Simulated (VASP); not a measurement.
All values below come from optB88-vdW, VASP's PBE PAW potentials (set 64) (plane waves; VASP).

The input files of a VASP run:

**KPOINTS**
```
Automatic mesh
0
Gamma
11 11 11
0 0 0
```

POSCAR:
```
Sn
1
    0.0000000000     3.3160744638     3.3160744638
    3.3160744638     0.0000000000     3.3160744638
    3.3160744638     3.3160744638     0.0000000000
Sn
2
Direct
  0.0000000000   0.0000000000   0.0000000000
  0.2500000000   0.2500000000   0.2500000000
```

INCAR:
```
AGGAC  =  0.0
ALGO  =  Normal
EDIFF  =  1E-7
ENCUT  =  520
GGA  =  BO
ISIF  =  2
ISMEAR  =  -5
LASPH  =  .TRUE.
LCHARG  =  .TRUE.
LMAXMIX  =  4
LORBIT  =  11
LREAL  =  .FALSE.
LUSE_VDW  =  .TRUE.
LWAVE  =  .FALSE.
NEDOS  =  601
NELM  =  100
PARAM1  =  0.1833333333
PARAM2  =  0.22
PREC  =  Accurate
SYSTEM  =  Sn
```

POTCAR, in this order: Sn_d (PBE.64 set). Program: vasp_std.

Output

### OSZICAR
```
       N       E                     dE             d eps       ncg     rms          rms(c)
DAV:   1     0.212803912899E+03    0.21280E+03   -0.15058E+04  2016   0.218E+03
DAV:   2     0.182011133031E+02   -0.19460E+03   -0.19265E+03  2018   0.435E+02
DAV:   3    -0.566731573755E+00   -0.18768E+02   -0.18676E+02  2270   0.145E+02
DAV:   4    -0.117376118864E+01   -0.60703E+00   -0.60650E+00  2242   0.285E+01
DAV:   5    -0.120086838702E+01   -0.27107E-01   -0.27095E-01  2744   0.553E+00    0.269E+00
DAV:   6    -0.115509794127E+01    0.45770E-01   -0.31674E-02  2134   0.199E+00    0.157E+00
DAV:   7    -0.113023455113E+01    0.24863E-01   -0.61710E-02  2208   0.222E+00    0.161E-01
DAV:   8    -0.113126672843E+01   -0.10322E-02   -0.36092E-03  2278   0.713E-01    0.554E-02
DAV:   9    -0.113143524368E+01   -0.16852E-03   -0.24402E-04  2494   0.123E-01    0.166E-02
DAV:  10    -0.113142815968E+01    0.70840E-05   -0.22540E-05  2480   0.551E-02    0.413E-03
DAV:  11    -0.113142889476E+01   -0.73508E-06   -0.25756E-06  2038   0.111E-02    0.185E-03
DAV:  12    -0.113143010790E+01   -0.12131E-05   -0.20992E-07  1800   0.501E-03    0.615E-04
DAV:  13    -0.113143015048E+01   -0.42583E-07   -0.17318E-08  1054   0.156E-03
   1 F= -.11314302E+01 E0= -.11314302E+01  d E =0.000000E+00
```

### OUTCAR
```
------------------------ aborting loop because EDIFF is reached ----------------------------------------
  FORCE on cell =-STRESS in cart. coord.  units (eV):
  Direction    XX          YY          ZZ          XY          YZ          ZX
  --------------------------------------------------------------------------------------
  Total       -0.0323682     -0.0323682     -0.0323682     -0.0000000      0.0000000     -0.0000000
  in kB       -0.7110932     -0.7110932     -0.7110932     -0.0000000      0.0000000     -0.0000000
  external PRESSURE =      -0.7110932 kB  Pullay stress =       0.0000000 kB
  volume of cell :       72.93
      direct lattice vectors                 reciprocal lattice vectors
     0.000000000  3.316074464  3.316074464    -0.150780691  0.150780691  0.150780691
     3.316074464  0.000000000  3.316074464     0.150780691 -0.150780691  0.150780691
     3.316074464  3.316074464  0.000000000     0.150780691  0.150780691 -0.150780691
 POSITION                                       TOTAL-FORCE (eV/Angst)
 -----------------------------------------------------------------------------------
      0.00000      0.00000      0.00000         0.000000      0.000000     -0.000000
      1.65804      1.65804      1.65804        -0.000000     -0.000000      0.000000
 -----------------------------------------------------------------------------------
    total drift:                                0.000000      0.000000      0.000000
  FREE ENERGIE OF THE ION-ELECTRON SYSTEM (eV)
  ---------------------------------------------------
  free  energy   TOTEN  =        -1.1314301505 eV

  energy  without entropy=       -1.1314301505  energy(sigma->0) =       -1.13143015

 total charge

# of ion       s       p       d       tot
------------------------------------------
    1        1.173   1.151   9.963  12.287
    2        1.173   1.151   9.963  12.287
--------------------------------------------------
tot          2.346   2.303  19.925  24.574
```
(Selected blocks of OUTCAR.)

For a metal the tetrahedron method with Blöchl corrections gives inexact stress and forces.

The compound is Sn in the diamond structure, grey tin, stable below 13 °C. It was relaxed first, which changed the volume by +7 %.
